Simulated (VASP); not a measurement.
Method: PBE GGA, VASP's PBE PAW potentials (set 64) (plane waves; VASP 6.6.1).

A VASP calculation is set up with these files.

File POSCAR:
```
Ga36N37
1
    4.8683178927    -8.4321738171     0.0000000000
    4.8683178927     8.4321738171     0.0000000000
    0.0000000000     0.0000000000    10.5562839806
Ga N
36 37
Direct
  0.2217690050   0.1101721321   0.2475631073
  0.1113606142   0.2225410617   0.9980492859
  0.2257189441   0.1179073420   0.7463692598
  0.1175926262   0.2257550932   0.5028993829
  0.2217138639   0.4451532339   0.2474786577
  0.1113156537   0.5557372423   0.9973067203
  0.2255720128   0.4418886047   0.7463045335
  0.1109413641   0.5559331245   0.4991219559
  0.2212468439   0.7773483264   0.2500433355
  0.1113404684   0.8893658126   0.9973499191
  0.2227698512   0.7784123270   0.7482915681
  0.1109505360   0.8886092368   0.4992992333
  0.5551009310   0.1118049902   0.2517128333
  0.4446232470   0.2222003675   0.9980026156
  0.5619153494   0.1055424155   0.7547706981
  0.4413448135   0.2254421340   0.5028215400
  0.5563056457   0.4448364997   0.2474539008
  0.4447095638   0.5559552007   0.9979021350
  0.5486969909   0.4411036101   0.7462965088
  0.4412882078   0.5493862746   0.5028532570
  0.5551182568   0.7766069444   0.2516784155
  0.4434892985   0.8885017758   0.0034845327
  0.5617346770   0.7898669447   0.7546532695
  0.4453930776   0.8894471496   0.4994958180
  0.8904439132   0.1118990291   0.2517717487
  0.7785533540   0.2234969386   0.0035576562
  0.8775253926   0.1057476360   0.7547835479
  0.7774823825   0.2215844007   0.4994743899
  0.8894012449   0.4455920371   0.2499608604
  0.7774271566   0.5555259613   0.9973432269
  0.8887440222   0.4444261279   0.7482466878
  0.7781440972   0.5558716290   0.4992180600
  0.8894224608   0.7772326152   0.2500534825
  0.7786642479   0.8887279904   0.0034831437
  0.8887776928   0.7781500746   0.7483566312
  0.7775066614   0.8894334967   0.4995298733
  0.2193576406   0.1055387943   0.4333714119
  0.1111695381   0.2223432180   0.1862838467
  0.2226283447   0.1119609950   0.9360450747
  0.0897509626   0.2119232968   0.6948736550
  0.2194373695   0.4474754382   0.4332949955
  0.1104594356   0.5562827489   0.1853092744
  0.2226060603   0.4444398575   0.9360542113
  0.1119868611   0.5551361831   0.6875814983
  0.2221897255   0.7779135823   0.4380262755
  0.1105229539   0.8877595003   0.1853797110
  0.2231347028   0.7784651065   0.9369103130
  0.1120160806   0.8908853084   0.6876507090
  0.5548183972   0.1121044373   0.4387999670
  0.4445169002   0.2220387500   0.1862258036
  0.5572975756   0.1098738419   0.9426362087
  0.4554898425   0.2112912800   0.6948909235
  0.5612401254   0.4473846742   0.4332949103
  0.4444899963   0.5558387280   0.1861659869
  0.5547558444   0.4441185898   0.9360883262
  0.4553082371   0.5776420349   0.6947865062
  0.5548196684   0.7762167407   0.4387850036
  0.4439031268   0.8886327586   0.1907897776
  0.5573569216   0.7809967905   0.9425883569
  0.4445081966   0.8891040688   0.6879538292
  0.8906753805   0.1121281489   0.4387856825
  0.7782675537   0.2229503143   0.1907144847
  0.8863629861   0.1100159478   0.9426457570
  0.7782193114   0.2227577887   0.6878552926
  0.8890083177   0.4447902763   0.4379624330
  0.7787996506   0.5561518219   0.1853681103
  0.8885625427   0.4439203962   0.9368540099
  0.7758631492   0.5548607265   0.6876569652
  0.8889917263   0.7778058357   0.4380246990
  0.7782891842   0.8887308072   0.1907032610
  0.8886260304   0.7782963115   0.9369150084
  0.7781710516   0.8892912954   0.6878749626
  0.3336721396   0.3335458249   0.6173059659
```

### KPOINTS
```
Automatic mesh
0
Gamma
1 1 1
0 0 0
```

**INCAR**
```
# general
SYSTEM     = Ga36N37
PREC       = Normal
ENCUT      = 400
LREAL      = Auto
LASPH      = .TRUE.
ISYM       = 0
NELECT     = 295.0

# electronic loop
EDIFF      = 1E-6
NELM       = 100
NELMIN     = 4
ALGO       = Fast
LMAXMIX    = 4

# smearing
ISMEAR     = 0
SIGMA      = 0.05

# functional
GGA        = PE

# spin
ISPIN      = 2
MAGMOM     = 73*0.0137
NUPDOWN    = 1

# output
LWAVE      = .TRUE.
LCHARG     = .FALSE.
LORBIT     = 11

# other
LHYPERFINE = .TRUE.
```

POTCAR, in this order: Ga N (PBE.64 set). Program: vasp_gam. Read from the step before: WAVECAR.

Output of the run:

File OUTCAR:
```
 ion  position               nearest neighbor table
   1  0.222  0.110  0.248-  37 1.96  38 1.99  50 1.99  46 1.99  10 3.23  25 3.23   2 3.24  14 3.24
                            13 3.24   9 3.24  33 3.24  12 3.25  17 3.26   5 3.26  16 3.27   4 3.27
   2  0.111  0.223  0.998-  39 1.98  43 1.98  63 1.99  38 1.99   5 3.23   1 3.24   3 3.24  27 3.24
                             7 3.24  10 3.24   6 3.24  34 3.25  26 3.25  18 3.25  14 3.25  25 3.26
   3  0.226  0.118  0.746-  39 2.00  48 2.01  52 2.02  40 2.02  73 2.27  19 3.15  16 3.15   4 3.15
                             7 3.16  14 3.24   2 3.24  12 3.25  10 3.28  11 3.29  35 3.29  27 3.33
   4  0.118  0.226  0.503-  41 2.01  37 2.01  61 2.03  40 2.04  73 2.19   3 3.15   7 3.15  20 3.15
                            16 3.15   8 3.25  12 3.25   5 3.27  25 3.27   1 3.27  28 3.29  36 3.29
   5  0.222  0.445  0.247-  41 1.96  42 1.99  38 1.99  54 1.99   6 3.23   2 3.23  25 3.24  18 3.24
                             9 3.24  21 3.24  29 3.24   8 3.25  17 3.26   1 3.26   4 3.27  20 3.27
   6  0.111  0.556  0.997-  47 1.98  67 1.98  42 1.98  43 1.99  31 3.23  11 3.23   5 3.23  22 3.24
                            26 3.24   2 3.24  18 3.25  10 3.25  30 3.25   9 3.26  29 3.26   7 3.27
   7  0.226  0.442  0.746-  43 2.00  44 2.01  56 2.02  40 2.02  73 2.28  20 3.15  19 3.15   4 3.15
                             3 3.16  18 3.24   2 3.24   8 3.24   6 3.27  11 3.29  31 3.29  23 3.33
   8  0.111  0.556  0.499-  41 1.96  65 1.98  45 1.98  44 1.99   9 3.22  29 3.23  31 3.23  11 3.23
                            12 3.24  32 3.24   7 3.24   5 3.25   4 3.25  20 3.25  28 3.25  24 3.25
   9  0.221  0.777  0.250-  58 1.98  45 1.98  42 1.99  46 1.99  22 3.21   8 3.22  12 3.23  33 3.23
                            29 3.23   5 3.24   1 3.24  24 3.24  13 3.25  21 3.25   6 3.26  10 3.26
  10  0.111  0.889  0.997-  47 1.98  71 1.98  46 1.98  39 1.99  11 3.23  35 3.23   1 3.23  34 3.24
                            22 3.24  14 3.24   2 3.24   6 3.25  30 3.25   9 3.26  33 3.26   3 3.28
  11  0.223  0.778  0.748-  60 1.98  48 1.99  44 1.99  47 1.99  12 3.23  24 3.23  10 3.23   6 3.23
                             8 3.23  15 3.25  23 3.25  35 3.25  31 3.25  22 3.27   7 3.29   3 3.29
  12  0.111  0.889  0.499-  37 1.96  45 1.98  69 1.98  48 1.99  33 3.23  11 3.23   9 3.23  35 3.23
                             8 3.24  32 3.24   3 3.25   1 3.25  16 3.25  36 3.25   4 3.25  24 3.25
  13  0.555  0.112  0.252-  49 1.97  50 1.99  58 1.99  62 1.99  28 3.22  24 3.22  22 3.23  26 3.23
                            17 3.24   1 3.24  29 3.25   9 3.25  14 3.26  21 3.26  25 3.26  16 3.27
  14  0.445  0.222  0.998-  55 1.98  39 1.98  51 1.99  50 1.99  17 3.23   3 3.24  19 3.24   1 3.24
                            15 3.24  10 3.24  30 3.24  22 3.24  26 3.25   2 3.25  18 3.25  13 3.26
  15  0.562  0.106  0.755-  52 1.90  64 1.96  60 1.96  51 1.98  27 3.07  23 3.07  26 3.20  22 3.20
                            14 3.24  31 3.24  11 3.25  28 3.25  24 3.25  19 3.33   3 3.34  16 3.34
  16  0.441  0.225  0.503-  53 2.01  37 2.01  49 2.03  52 2.04  73 2.18  19 3.15   3 3.15   4 3.15
                            20 3.15  12 3.25  32 3.25   1 3.27  17 3.27  13 3.27  24 3.29  28 3.29
  17  0.556  0.445  0.247-  53 1.96  50 1.99  54 1.99  66 1.99  30 3.23  14 3.23  18 3.24  21 3.24
                            13 3.24  29 3.24  33 3.24  32 3.25   1 3.26   5 3.26  16 3.27  20 3.27
  18  0.445  0.556  0.998-  55 1.98  43 1.98  59 1.99  54 1.99  19 3.23  17 3.24   7 3.24   5 3.24
                            23 3.24  30 3.24  22 3.24   6 3.25   2 3.25  34 3.25  14 3.25  21 3.26
  19  0.549  0.441  0.746-  55 2.00  68 2.01  52 2.02  56 2.02  73 2.27   3 3.15  20 3.15  16 3.15
                             7 3.15  18 3.23  14 3.24  32 3.25  30 3.28  31 3.29  35 3.30  15 3.33
  20  0.441  0.549  0.503-  41 2.01  53 2.01  57 2.03  56 2.04  73 2.18  19 3.15   7 3.15   4 3.15
...
```

File OSZICAR:
```
       N       E                     dE             d eps       ncg     rms          rms(c)
DAV:   1    -0.426074788540E+03   -0.42607E+03   -0.27500E-05   960   0.165E-02    0.650E-03
RMM:   2    -0.426074786628E+03    0.19112E-05   -0.82777E-06   735   0.546E-03    0.220E-03
RMM:   3    -0.426074786864E+03   -0.23612E-06   -0.58654E-06   759   0.351E-03    0.210E-03
RMM:   4    -0.426074786761E+03    0.10387E-06   -0.49455E-07   532   0.148E-03
   1 F= -.42607479E+03 E0= -.42607479E+03  d E =-.218272E-06  mag=     1.0000
```

**OUTCAR**
```
------------------------ aborting loop because EDIFF is reached ----------------------------------------
  FORCE on cell =-STRESS in cart. coord.  units (eV):
  Direction    XX          YY          ZZ          XY          YZ          ZX
  --------------------------------------------------------------------------------------
  Total       23.0910569     23.5835626      9.9634673      0.0459678      0.0502883     -0.0860964
  in kB       42.6869233     43.5973864     18.4188089      0.0849777      0.0929647     -0.1591607
  external PRESSURE =      34.9010395 kB  Pullay stress =       0.0000000 kB
  volume of cell :      866.68
      direct lattice vectors                 reciprocal lattice vectors
     4.868317893 -8.432173817  0.000000000     0.102704879 -0.059296690  0.000000000
     4.868317893  8.432173817  0.000000000     0.102704879  0.059296690  0.000000000
     0.000000000  0.000000000 10.556283981     0.000000000  0.000000000  0.094730305
 POSITION                                       TOTAL-FORCE (eV/Angst)
 -----------------------------------------------------------------------------------
      1.61599     -0.94100      2.61335         0.001262     -0.002380      0.007778
      1.62554      0.93749     10.53569        -0.007659      0.018166      0.004909
      1.67288     -0.90909      7.87889         0.002509      0.009520     -0.001490
      1.67153      0.91204      5.30875        -0.004643     -0.006765      0.002430
      3.24652      1.88408      2.61245         0.005390     -0.003705      0.001626
      3.24743      3.74744     10.52785        -0.010331     -0.001612      0.004915
      3.24941      1.82402      7.87820        -0.009515     -0.012119      0.007391
      3.24656      3.75225      5.26887         0.001344      0.005085      0.010530
      4.86148      4.68914      2.63953        -0.005102      0.003488     -0.003690
      4.87176      6.56044     10.52831         0.001510      0.002464      0.011191
      4.87407      4.68527      7.89918        -0.011209      0.005631      0.008312
      4.86617      6.55735      5.27074         0.006301      0.001486     -0.013157
      3.24671     -3.73795      2.65715         0.003141      0.005800     -0.016992
      3.24631     -1.87551     10.53520        -0.012866      0.001056      0.003175
      3.24940     -3.84822      7.96757        -0.006452      0.022172     -0.008002
      3.24613     -1.82053      5.30793         0.000126     -0.003933      0.007227
      4.87388     -0.93993      2.61219         0.007809     -0.006510      0.016310
      4.87155      0.93804     10.53414        -0.007214      0.027734      0.005867
      4.81866     -0.90725      7.87812         0.006077     -0.002241      0.002958
      4.82292      0.91150      5.30826         0.005811     -0.003671     -0.002765
      6.48326      1.86763      2.65679        -0.000184     -0.000903     -0.016762
      6.48456      3.75242      0.03678         0.002980     -0.000996     -0.003699
      6.58003      1.92365      7.96633        -0.016242     -0.008298     -0.011555
      6.49843      3.74434      5.27282        -0.008819      0.007927      0.004239
      4.87972     -6.56483      2.65777         0.002777      0.002845     -0.020722
      4.87830     -4.68033      0.03756        -0.006653     -0.011056     -0.000953
      4.78689     -6.50776      7.96771        -0.004028      0.003645      0.000222
      4.86377     -4.68743      5.27259         0.019036      0.007758     -0.002361
      6.49917     -3.74228      2.63866        -0.001717      0.001192      0.000395
      6.48924     -1.87111     10.52824         0.000015     -0.005332      0.002233
      6.49030     -3.74657      7.89870         0.005555      0.004528      0.004319
      6.49441     -1.87424      5.26989        -0.001354     -0.005939      0.001441
      8.11381     -0.94600      2.63964         0.003220      0.001702     -0.009259
      8.11740      0.92808      0.03677         0.000690      0.009650     -0.001826
      8.11513     -0.93283      7.89987        -0.003719      0.004330     -0.008773
      8.11519      0.94379      5.27318         0.005154     -0.005518     -0.004403
      1.58170     -0.95974      4.57479         0.003390      0.003046      0.003234
      1.62365      0.93744      1.96647         0.004826     -0.000798     -0.004366
      1.62889     -0.93317      9.88116         0.012663     -0.007554      0.013596
      1.46865      1.03018      7.33528        -0.009964      0.007552      0.009966
      3.24674      1.92286      4.57399         0.003697     -0.000065     -0.000031
      3.24591      3.75926      1.95618         0.004890     -0.014987     -0.000222
      3.24739      1.87054      9.88125         0.013540     -0.013112      0.006865
      3.24777      3.73671      7.25831         0.002539      0.004913     -0.004249
      4.86882      4.68596      4.62393         0.008476     -0.007975      0.002388
      4.85996      6.55379      1.95692         0.010338      0.003363     -0.004177
      4.87611      4.68264      9.89029        -0.003763     -0.000256     -0.005789
      4.88244      6.56756      7.25904         0.002070     -0.002318      0.003350
      3.24679     -3.73304      4.63210         0.000830     -0.010088     -0.003000
      3.24500     -1.87597      1.96585         0.005884      0.004541      0.001639
      3.24800     -3.77275      9.95074        -0.007428      0.001345     -0.008118
      3.24610     -2.05912      7.33547        -0.001513     -0.020888      0.007326
      4.91031     -0.96005      4.57398        -0.003393      0.005483     -0.002345
      4.86992      0.93891      1.96522        -0.001544     -0.007976      0.001147
      4.86284     -0.93291      9.88161         0.003295     -0.003366     -0.001624
      5.02873      1.03154      7.33436         0.016992      0.009821      0.017221
      6.47991      1.86686      4.63194         0.005779      0.000800      0.000053
      6.48721      3.75004      2.01403         0.005523     -0.006336     -0.012881
      6.51553      1.88577      9.95023        -0.003598      0.004439     -0.014427
      6.49245      3.74891      7.26224         0.003682     -0.004748     -0.012526
      4.88197     -6.56485      4.63195         0.001116     -0.002262      0.008002
      4.87425     -4.68253      2.01324        -0.005151     -0.005764      0.006992
      4.85069     -6.54629      9.95084        -0.006857      0.001322     -0.014092
      4.87307     -4.68375      7.26120        -0.008062     -0.001698     -0.004066
      6.49336     -3.74572      4.62326        -0.013874     -0.009197      0.003389
      6.49897     -1.87741      1.95680        -0.008492      0.001562     -0.006305
      6.48695     -3.74930      9.88970         0.001621      0.001242      0.003213
      6.47839     -1.86353      7.25910         0.000846     -0.004305     -0.002938
      8.11450     -0.93754      4.62391         0.003266      0.005280      0.004463
      8.11558      0.93126      2.01312         0.001621      0.008287      0.002302
      8.11511     -0.93032      9.89034        -0.001842     -0.004635     -0.000284
      8.11774      0.93699      7.26140        -0.003217     -0.000473      0.005989
      3.24823     -0.00107      6.51646        -0.001186      0.000601      0.019246
 -----------------------------------------------------------------------------------
    total drift:                                0.009801      0.059311      0.019757
  FREE ENERGIE OF THE ION-ELECTRON SYSTEM (eV)
  ---------------------------------------------------
  free  energy   TOTEN  =      -426.0747867606 eV

  energy  without entropy=     -426.0747865423  energy(sigma->0) =     -426.07478665

 total charge

# of ion       s       p       d       tot
------------------------------------------
    1        1.001   1.364   0.365   2.730
    2        0.999   1.354   0.361   2.714
    3        0.972   1.291   0.357   2.620
    4        0.969   1.293   0.366   2.628
    5        1.001   1.364   0.365   2.730
    6        0.999   1.354   0.360   2.714
    7        0.972   1.292   0.357   2.621
    8        1.005   1.378   0.371   2.754
    9        1.000   1.357   0.361   2.718
   10        0.999   1.354   0.360   2.714
   11        0.997   1.348   0.358   2.703
...
```
(Selected blocks of OUTCAR.)

At this cut-off the stress carries a Pulay error, which pulls relaxed volumes low. The cell is charged, with a uniform compensating background.  The supercell is sampled at Γ alone, which is coarse: total energies, pressure and levels can be off, energies of defects by several tenths of an eV.

The cell is a supercell with a defect, built from GaN (wurtzite): N_i, charge -2. The added nitrogen sits at the octahedral site in the channel, with six Ga neighbours. This is not the ground-state form, which is a split interstitial (two N atoms sharing one N site). One added electron spreads over the whole cell, as in the conduction band, so this is not a -2 state localised on the defect.
